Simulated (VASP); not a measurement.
All values below come from PBE GGA, VASP's PBE PAW potentials (set 64) (plane waves; VASP).

A VASP calculation is set up with these files.

### KPOINTS
```
kpoints
0
gamma
8 8 1
```

File POSCAR:
```
Li(100) slab
1.0
  3.4291024916   0.0000000000   0.0000000000
  0.0000000000   3.4291024916   0.0000000000
  0.0000000000   0.0000000000  31.8837753159
Li
10
Cartesian
  1.7145512458   0.0000000000   8.2263966368
  0.0000000000   1.7145512458   9.9409466544
  1.7145512458   0.0000000000  11.6554966720
  0.0000000000   1.7145512458  13.3700466896
  1.7145512458   0.0000000000  15.0845967073
  0.0000000000   1.7145512458  16.7991786086
  1.7145512458   0.0000000000  18.5137286263
  0.0000000000   1.7145512458  20.2282786439
  1.7145512458   0.0000000000  21.9428286615
  0.0000000000   1.7145512458  23.6573786791
```

### INCAR
```
SYSTEM = Li(100) slab
PREC = Normal
ENCUT = 450
EDIFF = 1E-5
NELM = 100
ALGO = Normal
LREAL = .FALSE.
LASPH = .TRUE.
ISMEAR = 1
SIGMA = 0.1
GGA = PE
LWAVE = .TRUE.
LCHARG = .FALSE.
NELMIN = 4
LDIPOL = .TRUE.
IDIPOL = 3
DIPOL = 0.5 0.5 0.5
IBRION = 2
ISIF = 2
NSW = 50
EDIFFG = -0.03
```

POTCAR, in this order: Li_sv (PBE.64 set). Program: vasp_std.

Q: Predict the energy per atom (σ→0), band gap (on the k-mesh).

A: 
```json
{
  "energy per atom (σ→0)": "-1.840 eV/atom",
  "band gap (on the k-mesh)": "none (metal, semimetal or under 0.01 eV)"
}
```

**OSZICAR**
```
...
       N       E                     dE             d eps       ncg     rms          rms(c)
DAV:   1    -0.183896436097E+02    0.11705E-01   -0.90929E+00   630   0.245E+01    0.206E-01
DAV:   2    -0.184040167942E+02   -0.14373E-01   -0.14572E-01   699   0.262E+00    0.936E-02
DAV:   3    -0.184044939871E+02   -0.47719E-03   -0.33593E-02   962   0.787E-01    0.771E-02
DAV:   4    -0.184037467483E+02    0.74724E-03   -0.41041E-03   894   0.245E-01    0.329E-02
DAV:   5    -0.184037601017E+02   -0.13353E-04   -0.32078E-04   828   0.760E-02    0.206E-02
DAV:   6    -0.184037604104E+02   -0.30868E-06   -0.21334E-05   627   0.356E-02
   4 F= -.18403760E+02 E0= -.18401797E+02  d E =-.623530E-02
```

The cell is a thin slab with vacuum, built from Li (bcc): (100) face.
